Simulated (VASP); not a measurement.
A convergence study with VASP on WS$_{2}$ (2H layered): one setting is varied, all else stays as given below, so the limit is that of these other settings. ε∞ is the independent-particle value.

```
WS2
1.0
    1.57500    -2.72798     0.00000
    1.57500     2.72798     0.00000
    0.00000     0.00000    12.32000
W S
2 4
Cartesian
  1.57500   0.90933   3.08000
  1.57500  -0.90933   9.24000
  1.57500   0.90933  10.81696
  1.57500  -0.90933   4.65696
  1.57500  -0.90933   1.50304
  1.57500   0.90933   7.66304
```

These are PBEsol GGA, VASP's PBE PAW potentials (set 64) (plane waves; VASP) values and carry that method's errors. The tightest run used: 550 eV cut-off, 7×7×2 Γ-centred mesh, Gaussian smearing of 0.050 eV, potentials W_sv S.

| setting | mean ε∞ | bands |
|---|---|---|
| NBANDS = 27 | 3.69 | 27 |
| NBANDS = 28 | 5.91 | 28 |
| NBANDS = 30 | 8.20 | 30 |
| NBANDS = 34 | 10.89 | 34 |

These are the cheaper rows. Estimate the results at NBANDS = 154, and how far the last row shown lies from them.

| quantity | tightest run | last row shown is off by |
|---|---|---|
| mean ε∞ | 12.80 | -1.91 |

The compound is WS2 in the 2H layered structure. The cell was not relaxed at this level.
